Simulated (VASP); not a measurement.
A convergence study with VASP on CsBr (CsCl type): a few settings are varied, all else stays as given below, so the limit is that of these other settings.

```xyz
2
Lattice="4.2900 0.0000 0.0000 0.0000 4.2900 0.0000 0.0000 0.0000 4.2900" Properties=species:S:1:pos:R:3 pbc="T T T"
Cs     0.0000     0.0000     0.0000
Br     2.1450     2.1450     2.1450
```

Computed with PBE GGA, VASP's PBE PAW potentials (set 64) (plane waves; VASP). The last row used: 550 eV cut-off, 13×13×13 Γ-centred mesh, second-order Methfessel-Paxton smearing of 0.40 eV, potentials Cs_sv Br.

Unless said otherwise, spin-orbit coupling is left out, though it shifts the bands of the heavy elements here. Gaps are read on the run's mesh, which can miss a band edge.

```json
[
 {"setting": "ISMEAR = -1, SIGMA = 0.01, 3×3×3 mesh", "E (eV/atom)": "-2.9978", "pressure (GPa)": "1.11", "gap on the mesh (eV)": "4.502", "irreducible k-points": "4"},
 {"setting": "ISMEAR = -1, SIGMA = 0.2, 3×3×3 mesh", "E (eV/atom)": "-2.9978", "pressure (GPa)": "1.11", "gap on the mesh (eV)": "4.502", "irreducible k-points": "4"},
 {"setting": "ISMEAR = 0, SIGMA = 0.01, 3×3×3 mesh", "E (eV/atom)": "-2.9978", "pressure (GPa)": "1.11", "gap on the mesh (eV)": "4.502", "irreducible k-points": "4"},
 {"setting": "ISMEAR = 0, SIGMA = 0.2, 3×3×3 mesh", "E (eV/atom)": "-2.9978", "pressure (GPa)": "1.11", "gap on the mesh (eV)": "4.502", "irreducible k-points": "4"},
 {"setting": "ISMEAR = 1, SIGMA = 0.01, 3×3×3 mesh", "E (eV/atom)": "-2.9978", "pressure (GPa)": "1.11", "gap on the mesh (eV)": "4.502", "irreducible k-points": "4"},
 {"setting": "ISMEAR = 1, SIGMA = 0.2, 3×3×3 mesh", "E (eV/atom)": "(withheld)", "pressure (GPa)": "(withheld)", "gap on the mesh (eV)": "4.502", "irreducible k-points": "4"},
 {"setting": "ISMEAR = 2, SIGMA = 0.01, 3×3×3 mesh", "E (eV/atom)": "-2.9978", "pressure (GPa)": "1.11", "gap on the mesh (eV)": "4.502", "irreducible k-points": "4"},
 {"setting": "ISMEAR = 2, SIGMA = 0.2, 3×3×3 mesh", "E (eV/atom)": "-2.9963", "pressure (GPa)": "1.05", "gap on the mesh (eV)": "4.502", "irreducible k-points": "4"},
 {"setting": "ISMEAR = -1, SIGMA = 0.05, 7×7×7 mesh", "E (eV/atom)": "-3.0030", "pressure (GPa)": "1.06", "gap on the mesh (eV)": "4.508", "irreducible k-points": "20"},
 {"setting": "ISMEAR = -1, SIGMA = 0.2, 7×7×7 mesh", "E (eV/atom)": "-3.0030", "pressure (GPa)": "1.06", "gap on the mesh (eV)": "4.508", "irreducible k-points": "20"},
 {"setting": "ISMEAR = 0, SIGMA = 0.05, 7×7×7 mesh", "E (eV/atom)": "-3.0030", "pressure (GPa)": "1.06", "gap on the mesh (eV)": "4.508", "irreducible k-points": "20"},
 {"setting": "ISMEAR = 0, SIGMA = 0.2, 7×7×7 mesh", "E (eV/atom)": "-3.0030", "pressure (GPa)": "1.06", "gap on the mesh (eV)": "4.508", "irreducible k-points": "20"},
 {"setting": "ISMEAR = 1, SIGMA = 0.05, 7×7×7 mesh", "E (eV/atom)": "-3.0030", "pressure (GPa)": "1.06", "gap on the mesh (eV)": "4.508", "irreducible k-points": "20"},
 {"setting": "ISMEAR = 1, SIGMA = 0.2, 7×7×7 mesh", "E (eV/atom)": "-3.0020", "pressure (GPa)": "1.03", "gap on the mesh (eV)": "4.511", "irreducible k-points": "20"},
 {"setting": "ISMEAR = 2, SIGMA = 0.05, 7×7×7 mesh", "E (eV/atom)": "-3.0030", "pressure (GPa)": "1.06", "gap on the mesh (eV)": "4.508", "irreducible k-points": "20"},
 {"setting": "ISMEAR = 2, SIGMA = 0.2, 7×7×7 mesh", "E (eV/atom)": "-3.0026", "pressure (GPa)": "1.03", "gap on the mesh (eV)": "4.511", "irreducible k-points": "20"},
 {"setting": "ISMEAR = -1, SIGMA = 0.05, 13×13×13 mesh", "E (eV/atom)": "-3.0030", "pressure (GPa)": "1.06", "gap on the mesh (eV)": "4.508", "irreducible k-points": "84"},
 {"setting": "ISMEAR = -1, SIGMA = 0.4, 13×13×13 mesh", "E (eV/atom)": "(withheld)", "pressure (GPa)": "1.06", "gap on the mesh (eV)": "(withheld)", "irreducible k-points": "84"},
 {"setting": "ISMEAR = 0, SIGMA = 0.05, 13×13×13 mesh", "E (eV/atom)": "-3.0030", "pressure (GPa)": "1.06", "gap on the mesh (eV)": "4.508", "irreducible k-points": "84"},
 {"setting": "ISMEAR = 0, SIGMA = 0.4, 13×13×13 mesh", "E (eV/atom)": "-3.0030", "pressure (GPa)": "1.06", "gap on the mesh (eV)": "4.508", "irreducible k-points": "84"},
 {"setting": "ISMEAR = 1, SIGMA = 0.05, 13×13×13 mesh", "E (eV/atom)": "-3.0030", "pressure (GPa)": "1.06", "gap on the mesh (eV)": "4.508", "irreducible k-points": "84"},
 {"setting": "ISMEAR = 1, SIGMA = 0.4, 13×13×13 mesh", "E (eV/atom)": "-2.9971", "pressure (GPa)": "1.01", "gap on the mesh (eV)": "4.513", "irreducible k-points": "84"},
 {"setting": "ISMEAR = 2, SIGMA = 0.05, 13×13×13 mesh", "E (eV/atom)": "-3.0030", "pressure (GPa)": "1.06", "gap on the mesh (eV)": "4.508", "irreducible k-points": "84"},
 {"setting": "ISMEAR = 2, SIGMA = 0.4, 13×13×13 mesh", "E (eV/atom)": "-2.9977", "pressure (GPa)": "1.03", "gap on the mesh (eV)": "4.511", "irreducible k-points": "84"}
]
```

### Question
Some entries are withheld; supply them.

### Answer

- ISMEAR = 1, SIGMA = 0.2, 3×3×3 mesh, E (eV/atom): -2.9958
- ISMEAR = 1, SIGMA = 0.2, 3×3×3 mesh, pressure (GPa): 1.07
- ISMEAR = -1, SIGMA = 0.4, 13×13×13 mesh, E (eV/atom): -3.0005
- ISMEAR = -1, SIGMA = 0.4, 13×13×13 mesh, gap on the mesh (eV): 4.510

Left out are rungs that failed or repeat a setting and relaxations that didn't move; long series are thinned to 24 rows.

The compound is CsBr in the CsCl type structure. The cell was not relaxed at this level.
